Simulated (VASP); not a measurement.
Level of theory: PBE GGA, VASP's PBE PAW potentials (set 64) (plane waves; VASP).

A VASP calculation is set up with these files.

### INCAR
```
# general
SYSTEM =Al3Ni2
PREC   =Accurate
ENCUT  =400
LREAL  =.FALSE.
LASPH  =.TRUE.

# electronic loop
EDIFF  =1E-7
NELM   =100
ALGO   =Normal
LMAXMIX=4

# smearing
ISMEAR =-5

# functional
GGA    =PE

# ions
ISIF   =2

# output
LWAVE  =.FALSE.
LCHARG =.TRUE.
LORBIT =11
NEDOS  =601

# other
LEFG   =.TRUE.
```

File KPOINTS:
```
Automatic mesh
0
Gamma
10 10 7
0 0 0
```

**POSCAR**
```
Al3Ni2
1
    2.0182943719    -3.4957888682     0.0000000000
    2.0182943719     3.4957888682    -0.0000000000
    0.0000000000     0.0000000000     4.9181079537
Al Ni
3 2
Direct
  1.0000000000   0.0000000000   0.0000000000
  0.3333330000   0.6666670000   0.6474911796
  0.6666670000   0.3333330000   0.3525088204
  0.3333330000   0.6666670000   0.1467833501
  0.6666670000   0.3333330000   0.8532166499
```

POTCAR, in this order: Al Ni (PBE.64 set). Program: vasp_std.

Predict the energy per atom (σ→0).

```
Item                           Result
---------------------  --------------
energy per atom (σ→0)  -5.051 eV/atom
```

### OSZICAR
```
...
DAV:  14    -0.252536328957E+02    0.10478E-04   -0.13682E-05  4352   0.447E-02    0.806E-03
DAV:  15    -0.252536384922E+02   -0.55965E-05   -0.37043E-06  4032   0.311E-02    0.244E-03
DAV:  16    -0.252536379847E+02    0.50748E-06   -0.12038E-07  1766   0.390E-03    0.887E-04
DAV:  17    -0.252536385787E+02   -0.59400E-06   -0.50058E-08  1594   0.417E-03    0.231E-04
DAV:  18    -0.252536384357E+02    0.14299E-06   -0.95786E-09  1556   0.140E-03    0.305E-04
DAV:  19    -0.252536387095E+02   -0.27378E-06   -0.84009E-09  1548   0.152E-03    0.622E-05
DAV:  20    -0.252536386551E+02    0.54399E-07   -0.20971E-09  1548   0.677E-04
   1 F= -.25253639E+02 E0= -.25253639E+02  d E =0.000000E+00
```

The compound is Al3Ni2 in the sg164 structure. It was relaxed first. The run is not spin-polarised, so no magnetic state was tried. The electron count is odd and the run is not spin-polarised, which forces a metal.
